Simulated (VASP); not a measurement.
All values below come from LDA (Ceperley-Alder, Perdew-Zunger), VASP's LDA PAW potentials (set 64) (plane waves; VASP 6.6.1).

A VASP calculation is set up with these files.

**POSCAR**
```
CdPd
1
    3.0372600000     0.0000000000     0.0000000000
    0.0000000000     3.0372600000     0.0000000000
    0.0000000000     0.0000000000     3.6934900000
Cd Pd
1 1
Direct
 -0.0108960000   0.0084010000  -0.0004200000
  0.5108960000   0.4915990000   0.5004200000
```

**KPOINTS**
```
Automatic mesh
0
Gamma
9 9 8
0 0 0
```

INCAR:
```
SYSTEM = CdPd
PREC = Accurate
ENCUT = 300
EDIFF = 1E-6
NELM = 100
ALGO = Normal
LREAL = .FALSE.
LASPH = .TRUE.
ISMEAR = -1
SIGMA = 0.1
LMAXMIX = 4
LWAVE = .FALSE.
LCHARG = .FALSE.
ISIF = 2
```

POTCAR, in this order: Cd Pd (LDA.64 set). Program: vasp_std.

Output

File OSZICAR:
```
       N       E                     dE             d eps       ncg     rms          rms(c)
DAV:   1     0.929415942423E+02    0.92942E+02   -0.90998E+03 10511   0.953E+02
DAV:   2    -0.759688857337E+01   -0.10054E+03   -0.97373E+02 10555   0.271E+02
DAV:   3    -0.910720103817E+01   -0.15103E+01   -0.15089E+01 11885   0.391E+01
DAV:   4    -0.911234611328E+01   -0.51451E-02   -0.51449E-02 11297   0.190E+00
DAV:   5    -0.911241049628E+01   -0.64383E-04   -0.64383E-04 12144   0.234E-01    0.720E+00
DAV:   6    -0.886348455029E+01    0.24893E+00   -0.48145E-01 11556   0.108E+01    0.533E+00
DAV:   7    -0.882352238160E+01    0.39962E-01   -0.83343E-02 11206   0.295E+00    0.214E+00
DAV:   8    -0.881910384830E+01    0.44185E-02   -0.11390E-02 11402   0.123E+00    0.130E-01
DAV:   9    -0.881893522050E+01    0.16863E-03   -0.86055E-04 10429   0.270E-01    0.981E-02
DAV:  10    -0.881891236335E+01    0.22857E-04   -0.72727E-05 11458   0.987E-02    0.319E-02
DAV:  11    -0.881890813383E+01    0.42295E-05   -0.19229E-05 11143   0.521E-02    0.678E-03
DAV:  12    -0.881890807222E+01    0.61610E-07   -0.52735E-07  5645   0.619E-03
   1 F= -.88189081E+01 E0= -.88089377E+01  d E =-.199408E-01
```

File OUTCAR:
```
------------------------ aborting loop because EDIFF is reached ----------------------------------------
  FORCE on cell =-STRESS in cart. coord.  units (eV):
  Direction    XX          YY          ZZ          XY          YZ          ZX
  --------------------------------------------------------------------------------------
  Total       -1.6498659     -1.6369231     -1.5192714     -0.0444765     -0.0035903      0.0045269
  in kB      -77.5815333    -76.9729268    -71.4405990     -2.0914140     -0.1688259      0.2128672
  external PRESSURE =     -75.3316864 kB  Pullay stress =       0.0000000 kB
  volume of cell :       34.07
      direct lattice vectors                 reciprocal lattice vectors
     3.037260000  0.000000000  0.000000000     0.329244121  0.000000000  0.000000000
     0.000000000  3.037260000  0.000000000     0.000000000  0.329244121  0.000000000
     0.000000000  0.000000000  3.693490000     0.000000000  0.000000000  0.270746638
 POSITION                                       TOTAL-FORCE (eV/Angst)
 -----------------------------------------------------------------------------------
      3.00417      0.02552      3.69194         0.242159     -0.187911      0.017528
      1.55172      1.49311      1.84830        -0.242159      0.187911     -0.017528
 -----------------------------------------------------------------------------------
    total drift:                               -0.000843      0.001349     -0.000042
  FREE ENERGIE OF THE ION-ELECTRON SYSTEM (eV)
  ---------------------------------------------------
  free  energy   TOTEN  =        -8.8189080722 eV

  energy  without entropy=       -8.7989672848  energy(sigma->0) =       -8.80893768
```
(Selected blocks of OUTCAR.)

### OUTCAR
```
 val. band max:        5.9182805628   @ k =  -0.4444   0.1111   0.5000

 cond. band min:       6.0283540533   @ k =   0.2222   0.3333   0.5000


 Fermi energy:         5.9651215488

 k-point     1 :       0.0000    0.0000    0.0000
  band No.  band energies     occupation
      1      -3.3639      2.00000
      2      -3.1898      2.00000
      3      -2.5745      2.00000
      4      -2.3439      2.00000
      5      -2.3344      2.00000
      6      -2.0904      2.00000
      7       2.4580      2.00000
      8       2.8476      2.00000
      9       4.2377      2.00000
     10       4.2455      2.00000
     11       4.5396      2.00000
     12       8.7669      0.00000
     13      14.1058      0.00000
     14      14.1164      0.00000
     15      14.7109      0.00000

 k-point     2 :       0.1111    0.0000    0.0000
  band No.  band energies     occupation
      1      -3.3006      2.00000
      2      -3.0929      2.00000
      3      -2.3880      2.00000
      4      -2.3665      2.00000
      5      -2.3216      2.00000
      6      -2.1339      2.00000
      7       2.5235      2.00000
      8       2.8817      2.00000
      9       3.9455      2.00000
     10       4.2216      2.00000
     11       4.4077      2.00000
     12       9.3403      0.00000
     13      12.5437      0.00000
     14      14.5253      0.00000
     15      14.8407      0.00000

 k-point     3 :       0.0000    0.1111    0.0000
  band No.  band energies     occupation
      1      -3.3000      2.00000
      2      -3.0936      2.00000
      3      -2.3900      2.00000
      4      -2.3665      2.00000
      5      -2.3197      2.00000
      6      -2.1339      2.00000
      7       2.5226      2.00000
      8       2.8828      2.00000
      9       3.9473      2.00000
     10       4.2198      2.00000
     11       4.4082      2.00000
     12       9.3410      0.00000
     13      12.5374      0.00000
     14      14.5336      0.00000
     15      14.8416      0.00000
...
```

At this cut-off the stress carries a Pulay error, which pulls relaxed volumes low.

The structure comes from a computed database's CdPd entry; how it stands against other phases isn't given here. The cell was not relaxed at this level, atoms are displaced from their ideal sites.
